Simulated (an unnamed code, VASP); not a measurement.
# Cross-check of AlN between VASP and the unnamed code

Aim: how closely do two programs agree when they are given the same cell, functional and k mesh? Of the first pair: The structure shown is the start of the unnamed-code relaxation below; VASP solves that cell, so the two are compared at the walk's first step.

Method: plane waves, with VASP 6.6.1 beside it; PBEsol, in the unnamed code.

## 1. The structure

It takes space group P6_3mc (No. 186, hexagonal). The conventional cell has a = 3.175 Å, b = 3.175 Å, c = 4.969 Å, α = 90.00°, β = 90.00°, γ = 120.00°. Nearest to Al lie 4 N at 1.90 to 1.92 Å. Nearest to N lie 4 Al at 1.90 to 1.92 Å. Farther neighbours and most contacts between anions are not listed.

## 2. The unnamed code: relaxation, PBEsol

The unnamed code runs on its default PAW (the set named soft_2) files.

The two programs are compared at the cell with which this relaxation starts, whose forces are those of its first step.

Input file input.yaml:

```yaml
crystal:
  lattice:
    - [3.175, 0.0, 0.0]
    - [-1.5875, 2.749630657, 0.0]
    - [0.0, 0.0, 4.9694792332]
  atoms:
    - { symbol: Al, position: [0.3333333333, 0.6666666667, 0.0] }
    - { symbol: "N", position: [0.3333333333, 0.6666666667, 0.382] }
    - { symbol: Al, position: [0.6666666667, 0.3333333333, 0.5] }
    - { symbol: "N", position: [0.6666666667, 0.3333333333, 0.882] }
kpoints:
  mp_grid: { grid: [8, 8, 6] }
scf:
  occupations: { method: fixed }
  max_iter: 120
hamiltonian:
  xc: pbesol
output: {}
relax:
  f_tol: 0.01
  max_steps: 40
  cell: { fix: [a, b, angles] }
```

On the command line:

```bash
> dft run input.yaml --threads 4 --pin off --max-ram 10240MiB --backend cpu --events-out ev --progress --plain --runs-dir out
```

Numbers of over 12 decimals in the logs are rounded to 6 here.

The program printed:

```text
Engine: dft, aarch64-unknown-linux-gnu
Pseudopotentials: kind: paw
Pseudopotential: Al, paw, valence charge 3, recommended cutoff 420 eV (normal), Al.paw
Pseudopotential: N, paw, valence charge 5, recommended cutoff 420 eV (normal), N.paw
Functional definition: PBEsol
  exchange = pbesol_x
  correlation = pbesol_c
Crystal: 4 atoms, lattice volume = 43.384 Å³
Basis set: ecut = 420 eV, 857 PW (Γ), exchange–correlation on 48×48×72 points (8 copies of the dense FFT grid, shifted against one another)
Bands: 12, of which v1, the nominal top of the filled ones, is band 8 counted from 1 (7 counted from 0)
Symmetry: 12 space group operations
Space group: P63mc (ITA 186), of the structure as read, at distance tolerance 3.5e-5 Å
k-points: 40 of 384 (time reversal used)
Non-local potential: Al, projectors of the file, l = 0: 2, l = 1: 2, l = 2: 1
Non-local potential: N, projectors of the file, l = 0: 2, l = 1: 2, l = 2: 1
PAW form: soft (Blöchl's): semilocal exchange-correlation on the pseudo side does not see the compensation charge
PAW frozen core: Al, regenerated for the run's functional, and the local potential with it (the file was generated under x = pbe(κ = 0.804, μ = 0.219515), c = pbe(β = 0.066725))
PAW frozen core: N, regenerated for the run's functional, and the local potential with it (the file was generated under x = pbe(κ = 0.804, μ = 0.219515), c = pbe(β = 0.066725))
PAW one-centre angular grid: Al, 110 points (default); XC on 64 Gauss nodes
PAW one-centre angular grid: N, 110 points (default); XC on 64 Gauss nodes
Initial density: superposition of atomic densities (neutral atoms: chi_scale 0, normalization atom), corrected by the library's trained network
Initial wavefunctions: pseudopotential atomic-orbital guess
Functional: x = pbesol(κ = 0.804, μ = 0.123457), c = pbesol(β = 0.046)
SCF iter   1: F=—  HF=-1811.879310 eV  |F-HF|=—  |Δ(HF+E_count)|=         —  Δρ=1.02e-2  dr2=4.86e-2  ethr=1.77e-3  ⟨swp⟩=4.9  Hψ=2656  notcnv=0  defer=66
preconditioner: auto → none  [insulator: Δε(μ)=3.652 eV  Ē_g=12.657 eV  n_scr=8 (ndim 8)  ℏωp=22.6 eV  f_vac=0.000  ε∞_Penn≈4.2]
SCF iter   2: F=—  HF=-1811.867716 eV  |F-HF|=—  |Δ(HF+E_count)|=   1.16e-2  Δρ=4.56e-3  dr2=7.16e-3  ethr=3.04e-4  ⟨swp⟩=2.5  Hψ=1144  notcnv=0  defer=80
SCF iter   3: F=—  HF=-1811.865522 eV  |F-HF|=—  |Δ(HF+E_count)|=   2.19e-3  Δρ=6.12e-4  dr2=9.01e-5  ethr=4.48e-5  ⟨swp⟩=2.0  Hψ=797  notcnv=0  defer=80
SCF iter   4: F=—  HF=-1811.865370 eV  |F-HF|=—  |Δ(HF+E_count)|=   1.53e-4  Δρ=6.06e-5  dr2=5.96e-7  ethr=5.63e-7  ⟨swp⟩=2.3  Hψ=784  notcnv=0  defer=38
iter 5 did not close the SCF: its close was put off for the readings that it lacked (scf_convergence_deferred on its scf_iter line)
SCF iter   5: F=-1811.865370 eV  HF=-1811.865370 eV  |F-HF|=6.29e-9  |Δ(HF+E_count)|=   2.56e-7  Δρ=9.19e-6  dr2=1.51e-8  ethr=3.73e-9  ⟨swp⟩=2.1  Hψ=765  notcnv=0  defer=40
SCF iter   6: F=-1811.865370 eV  HF=-1811.865370 eV  |F-HF|=6.68e-11  |Δ(HF+E_count)|=   7.56e-9  Δρ=7.14e-7  dr2=6.78e-11  ethr=9.43e-11  ⟨swp⟩=1.3  Hψ=1448  notcnv=0
SCF 1 converged in 6 iterations: F = -1811.865370 eV  dr2 = 6.78e-11
  greatest PAW one-centre occupation: 0.783 electrons in one spin orbital (limit 2), on the N atom at site 3 (counted from 0), in its partial waves of l = 0
relax step   1: F+E_penalty+E_count = -1811.86536978 eV  Δ(F+E_penalty+E_count) = +0.000e0 eV  max|allowed force component| = 2.235e-1 eV/Å  Δτ_max = 0.0000 Å  P = -6.835 GPa  Ω = 43.384 Å³  fix = [a, b, alpha, beta, gamma]  reactions: a -9.643, b -9.643 GPa  (6 SCF iters, dr2 threshold 1.00e-7 eV, accepted)
[...]
relax step   5: F+E_penalty+E_count = -1811.87461408 eV  Δ(F+E_penalty+E_count) = -2.150e-5 eV  max|allowed force component| = 1.816e-4 eV/Å  Δτ_max = 0.0001 Å  P = -5.430 GPa  Ω = 42.971 Å³  energy of the carried Pulay correction = +1.294e-3 eV  fix = [a, b, alpha, beta, gamma]  reactions: a -8.143, b -8.143 GPa  (4 SCF iters, dr2 threshold 6.80e-9 eV, accepted)
[...]
relax step   6: F+E_penalty+E_count = -1811.87339587 eV  Δ(F+E_penalty+E_count) = +1.218e-3 eV  max|allowed force component| = 1.536e-4 eV/Å  Δτ_max = 0.0000 Å  P = -5.479 GPa  Ω = 42.971 Å³  fix = [a, b, alpha, beta, gamma]  reactions: a -8.173, b -8.173 GPa  stress off target by 9.01e-2 GPa on what of the cell is left free  SCF on the basis re-selected at this cell (its energy is not comparable with the rows above)  (5 SCF iters)
[...]
relax step   7: F+E_penalty+E_count = -1811.87343923 eV  Δ(F+E_penalty+E_count) = -4.337e-5 eV  max|allowed force component| = 1.359e-4 eV/Å  Δτ_max = 0.0002 Å  P = -5.430 GPa  Ω = 42.958 Å³  energy of the carried Pulay correction = +3.988e-5 eV  fix = [a, b, alpha, beta, gamma]  reactions: a -8.146, b -8.146 GPa  (4 SCF iters, dr2 threshold 2.03e-8 eV, accepted)
[...]
relax step   8: F+E_penalty+E_count = -1811.87336002 eV  Δ(F+E_penalty+E_count) = +7.922e-5 eV  max|allowed force component| = 7.449e-5 eV/Å  Δτ_max = 0.0000 Å  P = -5.431 GPa  Ω = 42.958 Å³  fix = [a, b, alpha, beta, gamma]  reactions: a -8.146, b -8.146 GPa  stress off target by 1.88e-3 GPa on what of the cell is left free  SCF on the basis re-selected at this cell (its energy is not comparable with the rows above)  (5 SCF iters)
basis re-selected at this cell: Δ(F+E_penalty+E_count) = +7.922e-5 eV, ΔP = -0.001 GPa vs the last step (what re-selecting the basis moved, of the pressure what is left beyond the Pulay correction that the steps carried, after the strain that the cell walked since its last selection, with what the two solves' SCF thresholds leave and, on support functions, any second-order correction that the steps lacked; it is no m [...]
SCF converged after 5 iterations
Free energy (F): -1811.873360 eV
Harris-Foulkes:  -1811.873360 eV  (|F-HF|=2.27e-13)
Internal energy: -1811.873360 eV  (E = F + TS)
E sigma→0 (E₀):  -1811.873360 eV
Fermi energy:    6.953309 eV
--- Per-component energies (eV) ---
  E_band       = 25.103956
  E_kinetic    = 315.146856
  E_local      = -451.135708  (includes V_loc(G=0)·N_el)
  E_nonlocal   = 110.686197
  E_hartree    = 155.310232
  E_xc         = -200.678228
  E_vxc        = -214.045077  (∫ρ·V_xc dr)
  E_paw        = -1155.070599  (= ΣΔE_a)
  E_vpaw       = -46.168967  (= ΣTr[D̂ρ^β])
  E_aug_tail   = 0.000189  (compensation charges beyond the density's cutoff)
  E_ewald      = -586.226775
  E_core_change = 0.094476  (= ΣΔE_core)
  E_smearing   = -0.000000  (= −TS)
  E_closure    = -0.000000  (closes the sum)
  Σ components = -1811.873360   (vs F -1811.873360, Δ=0.00e0)
--- Forces (eV/Å), atoms counted from 1 ---
  atom   1  Al     0.00000000    -0.00000000    -0.00007468
  atom   2  N     -0.00000000     0.00000000     0.00007431
  atom   3  Al     0.00000000     0.00000000    -0.00007468
  atom   4  N      0.00000000    -0.00000000     0.00007431
  max |Σ_I F_I| component: 7.50e-7 eV/Å
--- Stress (GPa, compression-positive) ---
       -8.145813       0.000000       0.000000
        0.000000      -8.145813       0.000000
        0.000000       0.000000      -0.001877
  P = ⅓ Tr σ = -5.4312 GPa (-54.312 kbar)
--- Relaxed structure (6 steps of the walk, 6 accepted, 2 SCFs on fresh bases) ---
  F+E_penalty+E_count = -1811.87336002 eV   max|allowed force component| = 7.449e-5 eV/Å   (the final SCF, on the basis selected at the relaxed cell)
  cell:  # Å, volume = 42.9581 Å³
    - [3.175000, 0, 0.0]
    - [-1.587500, 2.749631, 0.0]
    - [0.0, 0.0, 4.920707]
  atoms:
    - { symbol: Al, position: [0.333333, 0.666667, -0.00299565] }
    - { symbol: N, position: [0.333333, 0.666667, 0.384996] }
    - { symbol: Al, position: [0.666667, 0.333333, 0.497004] }
    - { symbol: N, position: [0.666667, 0.333333, 0.884996] }
```

Run time: 3.9 s. Hardware: 4 threads of Arm Neoverse V1, shared host; peak memory 0.33 GiB.

## 3. VASP: single point, PBEsol, start cell, pair 1

The same cell, functional and mesh now go to VASP, with its own data sets.

Lines of VASP's logs that name or quote its potential files are left out.

Input file INCAR:

```
SYSTEM = AlN
PREC = Accurate
ENCUT = 520
EDIFF = 1E-06
NELM = 120
ISMEAR = 0
SIGMA = 0.01
LREAL = .FALSE.
ALGO = Normal
GGA = PS
NBANDS = 14
LORBIT = 11
LWAVE = .FALSE.
LCHARG = .FALSE.
ISIF = 2
LASPH = .TRUE.
GGA_COMPAT = .FALSE.
EFERMI = MIDGAP
```

Input file POSCAR:

```
AlN
1.0
    3.1750000000      0.0000000000      0.0000000000
   -1.5875000000      2.7496310000      0.0000000000
    0.0000000000      0.0000000000      4.9694790000
Al N
2 2
Direct
    0.3333331514      0.6666666667      0.0000000503
    0.6666664848      0.3333333333      0.5000000503
    0.3333331514      0.6666666667      0.3820000547
    0.6666664848      0.3333333333      0.8820000547
```

Input file KPOINTS:

```
Automatic mesh
0
Gamma
8 8 6
0 0 0
```

The projector-augmented-wave data sets are Al and N (PBE family, release 64).

On the command line:

```bash
> mpirun -np 1 vasp_std
```

The program printed:

```text
[banner, memory and clock lines left out]
running    1 mpi-ranks, on    1 nodes
 distrk:  each k-point on    1 cores,    1 groups
 distr:  one band on    1 cores,    1 groups

 POSCAR found type information on POSCAR AlN
 POSCAR found :  2 types and       4 ions
|                                                                             |
|               ----> ADVICE to this user running VASP <----                  |
|                                                                             |
|     You enforced a specific xc type in the INCAR file but a different       |
|     [... a line on the potential file left out ...]
|     I HOPE YOU KNOW WHAT YOU ARE DOING!                                     |
|                                                                             |

 LDA part: xc-table for (Slater+PW92), standard interpolation
 POSCAR, INCAR and KPOINTS ok, starting setup
 FFT: planning ... GRIDC
 FFT: planning ... GRID_SOFT
 FFT: planning ... GRID
 WAVECAR not read
 entering main loop
       N       E                     dE             d eps       ncg     rms          rms(c)
DAV:   1     0.448688215745E+02    0.44869E+02   -0.74306E+03  1120   0.102E+03
DAV:   2    -0.317305648340E+02   -0.76599E+02   -0.69885E+02  1572   0.201E+02
DAV:   3    -0.355490110180E+02   -0.38184E+01   -0.38012E+01  1498   0.471E+01
DAV:   4    -0.355765151947E+02   -0.27504E-01   -0.27498E-01  1276   0.465E+00
DAV:   5    -0.355768652903E+02   -0.35010E-03   -0.35009E-03  1462   0.533E-01    0.114E+01
DAV:   6    -0.313053974301E+02    0.42715E+01   -0.11993E+01  1396   0.253E+01    0.415E+00
DAV:   7    -0.312984396974E+02    0.69577E-02   -0.66532E-01  1210   0.569E+00    0.282E+00
DAV:   8    -0.312670538780E+02    0.31386E-01   -0.90460E-02  1342   0.273E+00    0.581E-01
DAV:   9    -0.312608727945E+02    0.61811E-02   -0.20293E-02  1492   0.104E+00    0.256E-01
DAV:  10    -0.312612750630E+02   -0.40227E-03   -0.17815E-03  1252   0.295E-01    0.165E-01
DAV:  11    -0.312611869975E+02    0.88065E-04   -0.17407E-04  1426   0.101E-01    0.355E-02
DAV:  12    -0.312611861744E+02    0.82314E-06   -0.57090E-06  1426   0.220E-02
   1 F= -.31261186E+02 E0= -.31261186E+02  d E =0.000000E+00
```

(Continued in part 2 of 2.)

[Lines on the potential files, build, host, timing and source positions are cut from VASP's logs without a mark.]

[Logs are printed without paths, hosts, clocks, repeated set-up lines and the standing remarks that a program may print on its own settings, such as how far it seeks lower states.]

[Hosts, paths, dates, database ids (printed as entryN), source tags and the programs' standing remarks are cut or masked in the printed files.]

[VASP runs that did not converge can be left out without a line of their own.]
